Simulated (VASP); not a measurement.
# TaSb (P4/mmm) in VASP: notebook

One crystal, TaSb, is run at these levels: r2SCAN; tasks: single point, relaxation of cell and atoms.

Everything below comes from runs of VASP 6.6.1. Logs are shortened: lines on timing, memory, paths and dates and some standing lists are left out, and cuts for length are marked.

### Step 1. The crystal as given

It takes space group Pm-3m (No. 221, cubic). The conventional cell has a = 3.398 Å, b = 3.398 Å, c = 3.398 Å, α = 90.00°, β = 90.00°, γ = 90.00°. Sb (site symmetry m-3m) is surrounded by 8 Ta at 2.94 Å. Around Ta (site symmetry m-3m) lie 8 Sb at 2.94 Å.

The cell was built by a generator and needn't be a form met in nature.

### Step 2. Single point, r2SCAN

POSCAR

```
TaSb
1.0
    3.3999439031      0.0000528904     -0.0001361879
   -0.0000994642      3.3930206421     -0.0001043973
   -0.0001363123      0.0000861142      3.3998570452
Sb Ta
1 1
Direct
    0.9952354547      0.9980934801      1.0160521271
    0.4952255453      0.4980275199      0.5160928729
```

INCAR.step1

```
SYSTEM = TaSb
ALGO = Normal ; EDIFF = 1E-4
ENCUT = 520 ; GGA = PE
ISMEAR = -1 ; LASPH = .True.
LCHARG = .False. ; LREAL = .False.
LWAVE = .True. ; NBANDS = 15
NELM = 60 ; PREC = Accurate
SIGMA = 0.1
```

INCAR.step2

```
SYSTEM = TaSb
ALGO = Normal ; EDIFF = 1E-7
ENCUT = 520 ; ISIF = 2
ISMEAR = -1 ; ISTART = 1
LASPH = .True. ; LCHARG = .True.
LELF = .True. ; LMIXTAU = .True.
LREAL = .False. ; LVHAR = .True.
LWAVE = .False. ; METAGGA = R2SCAN
NBANDS = 15 ; NELM = 60
PREC = Accurate ; SIGMA = 0.1
```

KPOINTS

```
Automatic mesh
0
Gamma
  5 5 5
  0 0.5 0
```

Potentials or basis: VASP PAW PBE potentials, release 64 (Sb, Ta_pv).

On the command line:

```bash
$ cat potpaw_PBE.64/Sb/POTCAR potpaw_PBE.64/Ta_pv/POTCAR > POTCAR
$ cp INCAR.step1 INCAR
$ mpirun -np 1 vasp_std > vasp.out
$ cp INCAR.step2 INCAR
$ mpirun -np 1 vasp_std > vasp.out
```

OUTCAR:

```text
SYSTEM = TaSb
   EDIFF = 1E-7
   ENCUT = 520
   ISIF = 2
   ISMEAR = -1
   ISTART = 1
   LASPH = .True.
   LREAL = .False.
   METAGGA = R2SCAN
   NELM = 60
   PREC = Accurate

 ion  position               nearest neighbor table
   1  0.995  0.998  0.016-   2 2.94   2 2.94   2 2.94   2 2.94   2 2.94   2 2.94   2 2.94   2 2.94

   2  0.495  0.498  0.516-   1 2.94   1 2.94   1 2.94   1 2.94   1 2.94   1 2.94   1 2.94   1 2.94

  LATTYP: Found a simple monoclinic cell.
 ALAT       =     3.3998570490
 B/A-ratio  =     0.9979892084
 C/A-ratio  =     1.4142883007
 COS(beta)  =    -0.7071260864

  Lattice vectors:

 A1 = (  -0.0001363123,   0.0000861142,   3.3998570452)
 A2 = (   0.0000994642,  -3.3930206421,   0.0001043973)
 A3 = (   3.4000802154,  -0.0000332238,  -3.3999932331)

Analysis of symmetry for initial positions (statically):
=====================================================================
 Subroutine PRICEL returns:
 Original cell was already a primitive cell.

 Routine SETGRP: Setting up the symmetry group for a
 simple monoclinic supercell.

 Subroutine GETGRP returns: Found  1 space group operations
 (whereof  1 operations were pure point group operations)
 out of a pool of  4 trial point group operations.

The static configuration has the point symmetry C_1 .

Analysis of symmetry for dynamics (positions and initial velocities):
=====================================================================
 Subroutine PRICEL returns:
 Original cell was already a primitive cell.

 Routine SETGRP: Setting up the symmetry group for a
 simple monoclinic supercell.

 Subroutine GETGRP returns: Found  1 space group operations
 (whereof  1 operations were pure point group operations)
 out of a pool of  4 trial point group operations.

The dynamic configuration has the point symmetry C_1 .

 Subroutine INISYM returns: Found  1 space group operations
 (whereof  1 operations are pure point group operations),
 and found     1 'primitive' translations

----------------------------------------------------------------------------------------

                                     Primitive cell

  volume of cell :      39.2210

  direct lattice vectors                    reciprocal lattice vectors
     3.399943903  0.000052890 -0.000136188     0.294122500  0.000008622  0.000011792
    -0.000099464  3.393020642 -0.000104397    -0.000004585  0.294722639 -0.000007465
    -0.000136312  0.000086114  3.399857045     0.000011782  0.000009050  0.294130014

  length of vectors
     3.399943906  3.393020645  3.399857049     0.294122501  0.294722639  0.294130015

  position of ions in fractional coordinates (direct lattice)
     0.995235455  0.998093480  0.016052127
     0.495225545  0.498027520  0.516092873

  ion indices of the primitive-cell ions
   primitive index   ion index
                 1           1
                 2           2

----------------------------------------------------------------------------------------

 KPOINTS: Automatic mesh

Automatic generation of k-mesh.
 Grid dimensions read from file:
 generate k-points for:    5    5    5

 Generating k-lattice:

  Cartesian coordinates                     Fractional coordinates (reciprocal lattice)
     0.058824500  0.000001724  0.000002358     0.200000000 -0.000000000 -0.000000000
    -0.000000917  0.058944528 -0.000001493     0.000000000  0.200000000  0.000000000
     0.000002356  0.000001810  0.058826003     0.000000000  0.000000000  0.200000000

  Length of vectors
     0.058824500  0.058944528  0.058826003

  Shift w.r.t. Gamma in fractional coordinates (k-lattice)
     0.000000000  0.500000000  0.000000000

 Subroutine IBZKPT returns following result:
 ===========================================

 Found     63 irreducible k-points:

 Following reciprocal coordinates:
            Coordinates               Weight
 -0.000000  0.100000 -0.000000      2.000000
  0.200000  0.100000  0.000000      2.000000
 -0.200000  0.100000  0.000000      2.000000
  0.400000  0.100000  0.000000      2.000000
 -0.400000  0.100000  0.000000      2.000000
 -0.000000  0.300000  0.000000      2.000000
[... 16 lines left out ...]
  0.200000  0.100000 -0.200000      2.000000
  0.000000  0.300000  0.200000      2.000000
 [... further k-points ...]
   k-points           NKPTS =     63   k-points in BZ     NKDIM =     63   number of bands    NBANDS=     15
   number of dos      NEDOS =    301   number of ions     NIONS =      2
   total plane-waves  NPLWV =  21952
   dimension x,y,z NGX =    28 NGY =   28 NGZ =   28
   dimension x,y,z NGXF=    56 NGYF=   56 NGZF=   56
   ions per type =               1   1
   NGX,Y,Z   is equivalent  to a cutoff of  13.69, 13.72, 13.69 a.u.
   NGXF,Y,Z  is equivalent  to a cutoff of  27.38, 27.44, 27.38 a.u.
 SYSTEM =  TaSb
   PREC   = accura    normal or accurate (medium, high low for compatibility)
   ISTART =      1    job   : 0-new  1-cont  2-samecut
   ICHARG =      0    charge: 1-file 2-atom 10-const
   ISPIN  =      1    spin polarized calculation?
   LNONCOLLINEAR =      F non collinear calculations
   LSORBIT =      F    spin-orbit coupling
   LASPH  =      T    aspherical Exc in radial PAW
   ENCUT  =  520.0 eV  38.22 Ry    6.18 a.u.   6.32  6.31  6.32*2*pi/ulx,y,z
   NELM   =     60;   NELMIN=  2; NELMDL=  0     # of ELM steps
   EDIFF  = 0.1E-06   stopping-criterion for ELM
   LREAL  =      F    real-space projection
   EDIFFG = 0.1E-05   stopping-criterion for IOM
   NSW    =      0    number of steps for IOM
   IBRION =     -1    ionic relax: 0-MD 1-quasi-New 2-CG
   NFREE  =      0    steps in history (QN), initial steepest desc. (CG)
   ISIF   =      2    stress and relaxation
   ISYM   =      2    0-nonsym 1-usesym 2-fastsym
   POTIM  = 0.5000    time-step for ionic-motion
   TEBEG  =    0.0;   TEEND  =   0.0 temperature during run
   PSTRESS=    0.0 pullay stress
   NELECT =      16.0000    total number of electrons
   NUPDOWN=      -1.0000    fix difference up-down
   EMIN   =  10.00;   EMAX   =-10.00  energy-range for DOS
   EFERMI =   0.00;   METHOD = LEGACY
   ISMEAR =    -1;   SIGMA  =   0.10  broadening in eV -4-tet -1-fermi 0-gaus
   EFERMI_NEDOS =   21; number of points for ismear=-14 and -15
   IALGO  =     38    algorithm
   IMIX   =      4    mixing-type and parameters
     AMIX     =   0.40;   BMIX     =  1.00
     AMIX_MAG =   1.60;   BMIX_MAG =  1.00
  volume/ion in A,a.u.               =      19.61       132.34
  Fermi-wavevector in a.u.,A,eV,Ry     =   1.214158  2.294426 20.057430  1.474180
  Thomas-Fermi vector in A             =   2.349587
   LORBIT       =      0    0 simple, 1 ext, 2 COOP (PROOUT), +10 PAW based schemes
   METAGGA = R2SCAN    functional components
   LHFCALC =     F    Hartree Fock is set to
   AEXX    =    0.0000 exact exchange contribution
   IVDW    =     0    specifies the selected vdW correction
   LEPSILON=     F    determine dielectric tensor
   LRPA    =     F    only Hartree local field effects (RPA)
 non-spin polarized calculation
  energy-cutoff  :      520.00
  volume of cell :       39.22
 maximum number of plane-waves:      1078
 NGX is ok and might be reduce to    28
   NGX = 13   NGY = 13   NGZ = 13

 number of electron      16.0000001 magnetization

 Free energy of the ion-electron system (eV)
  ---------------------------------------------------
  ext. energy  EPLUGINS =         0.00000000
  ---------------------------------------------------
  free energy    TOTEN  =       -73.94415772 eV

  energy without entropy =      -73.90889443  energy(sigma->0) =      -73.92652608

 E-fermi :   9.2418     XC(G=0): -12.8298

 val. band max:        9.2131327031   @ k =  -0.0000   0.1000  -0.0000
 cond. band min:       9.2766906502   @ k =  -0.2000   0.5000   0.2000
 fundamental gap:      0.0635579471
 Fermi energy:         9.2417560200

 k-point     1 :      -0.0000    0.1000   -0.0000
  band No.  band energies     occupation
      1     -26.8426      2.00000
      2     -26.8426      2.00000
      3     -26.8358      2.00000
      4      -4.2954      2.00000
      5       6.2184      2.00000
      6       6.6042      2.00000
      7       9.2124      1.14595
      8       9.2131      1.14215
      9       9.4501      0.22145
     10      11.1139      0.00000
     11      11.7726      0.00000
     12      11.7729      0.00000
     13      14.9303      0.00000
     14      18.5330      0.00000
     15      19.5673      0.00000

 k-point     2 :       0.2000    0.1000    0.0000
  band No.  band energies     occupation
      1     -26.9040      2.00000
      2     -26.8364      2.00000
      3     -26.8291      2.00000
      4      -3.6888      2.00000
      5       5.0603      2.00000
      6       6.4776      2.00000
      7       7.9714      1.99999
      8       8.4216      1.99945
      9      10.2139      0.00012
     10      10.8530      0.00000
     11      12.2910      0.00000
     12      13.3347      0.00000
     13      16.7903      0.00000
     14      17.7346      0.00000
     15      20.0074      0.00000

 k-point     3 :      -0.2000    0.1000    0.0000
  band No.  band energies     occupation
      1     -26.9040      2.00000
      2     -26.8364      2.00000
      3     -26.8291      2.00000
      4      -3.6888      2.00000
      5       5.0603      2.00000
      6       6.4777      2.00000
      7       7.9713      1.99999
      8       8.4216      1.99945
      9      10.2139      0.00012
     10      10.8530      0.00000
     11      12.2912      0.00000
     12      13.3346      0.00000
     13      16.7902      0.00000
     14      17.7346      0.00000
     15      20.0074      0.00000
[... 343 lines left out ...]
 k-point    23 :       0.2000    0.1000   -0.2000
  band No.  band energies     occupation
      1     -26.8991      2.00000
      2     -26.8945      2.00000
      3     -26.8231      2.00000
      4      -3.1372      2.00000
      5       5.2437      2.00000
      6       5.5215      2.00000
      7       7.1761      2.00000
      8       8.5044      1.99875
      9       9.6624      0.02937
     10      11.8431      0.00000
     11      12.0385      0.00000
     12      13.6557      0.00000
     13      17.3313      0.00000
     14      19.0047      0.00000
     15      19.8062      0.00000

 k-point    24 :       0.0000    0.3000    0.2000
  band No.  band energies     occupation
      1     -26.9284      2.00000
      2     -26.8918      2.00000
      3     -26.8271      2.00000
      4      -2.6171      2.00000
      5       3.7016      2.00000
      6       5.7203      2.00000
      7       7.8455      2.00000
      8       8.1262      1.99997
      9      10.3257      0.00004
     10      11.2636      0.00000
     11      12.2296      0.00000
     12      14.8000      0.00000
     13      16.2299      0.00000
     14      18.4343      0.00000
     15      19.8896      0.00000

 [... further k-points ...]

------------------------ aborting loop because EDIFF is reached ----------------------------------------

  FORCE on cell =-STRESS in cart. coord.  units (eV):
  Direction    XX          YY          ZZ          XY          YZ          ZX
  --------------------------------------------------------------------------------------
  -------------------------------------------------------------------------------------
  Total        0.0982955      0.0997135      0.0987779      0.0003416      0.0001350      0.0021869
  in kB        4.0153673      4.0732930      4.0350745      0.0139560      0.0055150      0.0893356
  external PRESSURE =       4.0412449 kB  Pullay stress =       0.0000000 kB

 VOLUME and BASIS-vectors are now :
 -----------------------------------------------------------------------------
  energy-cutoff  :      520.00
  volume of cell :       39.22
      direct lattice vectors                 reciprocal lattice vectors
     3.399943903  0.000052890 -0.000136188     0.294122500  0.000008622  0.000011792
    -0.000099464  3.393020642 -0.000104397    -0.000004585  0.294722639 -0.000007465
    -0.000136312  0.000086114  3.399857045     0.000011782  0.000009050  0.294130014

 POSITION                                       TOTAL-FORCE (eV/Angst)
 -----------------------------------------------------------------------------------
      3.38364      3.38661      0.05434        -0.000254     -0.001329      0.000757
      1.68362      1.68989      1.75452         0.000254      0.001329     -0.000757
 -----------------------------------------------------------------------------------
    total drift:                                0.000061      0.000035      0.000038

  FREE ENERGIE OF THE ION-ELECTRON SYSTEM (eV)
  ---------------------------------------------------
  free  energy   TOTEN  =       -73.9441577172 eV

  energy  without entropy=      -73.9088944347  energy(sigma->0) =      -73.92652608
```

It took 2.2 min on 1 thread of Intel Xeon Platinum 8488C (Sapphire Rapids), shared host; peak memory 0.18 GiB.

Results:

- Free energy: -73.9442 eV
- Pressure: 0.4 GPa
- Band gap on the k mesh: none (metal or under the smearing width)

Caveat: the k mesh is coarse (spacing up to 0.37 Å⁻¹), so the values aren't converged; the PAW data sets were made with another functional, which shifts forces and pressure a little. The run has no spin-orbit coupling, so splittings on Sb, Ta are missing.

### Step 3. Relaxation of cell and atoms, r2SCAN

This run uses another cell than the first one, of 23.30 Å³/atom, 1.188 times its volume.

POSCAR

```
TaSb
1.0
    3.5886471100     -0.0799414100     -0.1167830500
   -0.0799414100      3.6878838900     -0.1002405700
   -0.1167830500     -0.1002405700      3.5290601900
Sb Ta
1 1
Direct
    0.9931430000      0.9994800000      0.9903360000
    0.4973180000      0.4966410000      0.5418090000
```

INCAR.step1

```
  PREC = Accurate
  ENCUT = 600
  ISMEAR = -1
  SIGMA = 0.1
  LREAL = F
  LASPH = T
  NELM = 100
  GGA = PE
  ALGO = Normal
  EDIFF = 1E-4
  LWAVE = T
  LCHARG = F
```

INCAR.step2

```
  PREC = Accurate
  ENCUT = 600
  EDIFF = 1E-7
  ISMEAR = -1
  SIGMA = 0.1
  LREAL = F
  LASPH = T
  NELM = 100
  ALGO = Normal
  ISIF = 3
  LWAVE = F
  LCHARG = F
  METAGGA = R2SCAN
  LMIXTAU = T
  IBRION = 2
  NSW = 100
  EDIFFG = -0.01
  ISTART = 1
```

KPOINTS is that of step 2.

Potentials or basis: VASP PAW PBE potentials, release 64 (Sb, Ta_pv).

On the command line:

```bash
$ cat potpaw_PBE.64/Sb/POTCAR potpaw_PBE.64/Ta_pv/POTCAR > POTCAR
$ cp INCAR.step1 INCAR
$ mpirun -np 1 vasp_std > vasp.out
$ cp INCAR.step2 INCAR
$ mpirun -np 1 vasp_std > vasp.out
```

Wall time 20 min (1 thread of Intel Xeon Platinum 8488C (Sapphire Rapids), shared host); peak memory 0.22 GiB.

It converged, with:

- Free energy: -73.9455 eV
- Relaxed volume: 19.66 Å³/atom
- Relaxed cell: a = 3.405 Å, b = 3.397 Å, c = 3.400 Å, α = 90.00°, β = 90.00°, γ = 90.00°
- Space group after relaxing (to 0.05 Å): Pm-3m (No. 221)
- Energy gained by relaxing: 300.5 meV/atom
- Ionic steps: 13
- Pressure after relaxing: 0.0 GPa
- Largest force after relaxing: 0.009 eV/Å
- Band gap on the k mesh: none (metal or under the smearing width)

Forces in eV/Å, atoms in the order of the input:
```
Sb  -0.003 -0.004 -0.007
Ta   0.003  0.004  0.007
```

Stress tensor (GPa, compression positive):
```
-0.02  0.00  0.00
 0.00 -0.05  0.00
 0.00  0.00  0.07
```

The path:
```
step  energy change (eV)  largest force (eV/Å)  pressure (GPa)  volume (Å³)
   1              0.0000                0.5448          -16.00        46.59
   2              0.3374                1.7707           47.01        32.52
   3             -0.4845                0.8265            0.85        39.59
   4             -0.4856                0.8437            1.73        39.36
   5             -0.5673                0.5714            0.99        39.22
   6             -0.5675                0.5754            0.97        39.23
   7             -0.5923                0.2217           -1.78        39.81
   8             -0.5932                0.1518           -2.32        39.94
   9             -0.5945                0.1338            2.43        38.74
  10             -0.6004                0.0555            0.08        39.30
  11             -0.6009                0.0288            0.02        39.32
  12             -0.6010                0.0209            0.00        39.32
  13             -0.6010                0.0090            0.00        39.32
```

Final structure:
```cif
data_structure
_symmetry_space_group_name_H-M 'P 1'
_symmetry_Int_Tables_number 1
_cell_length_a 3.4046
_cell_length_b 3.3970
_cell_length_c 3.3999
_cell_angle_alpha 90.001
_cell_angle_beta 89.999
_cell_angle_gamma 89.999
_cell_volume 39.32
loop_
_atom_site_label
_atom_site_type_symbol
_atom_site_fract_x
_atom_site_fract_y
_atom_site_fract_z
_atom_site_occupancy
Sb1 Sb 0.99532 0.99817 0.01626 1
Ta1 Ta 0.49514 0.49795 0.51589 1
```

Levels at points of the mesh, in eV from the Fermi level:
```tsv
k point	band 6	band 7	band 8	band 9	band 10	band 11
(0.00, 0.50, 0.00)	-1.97	-1.95	-1.92	1.98	3.26	5.81
```

Caveat: the volume moved by over 15 % at a fixed basis, so the end points are rough; the PAW data sets were made with another functional, which shifts forces and pressure a little. Spin-orbit coupling is left out, which matters for the levels of Sb, Ta.
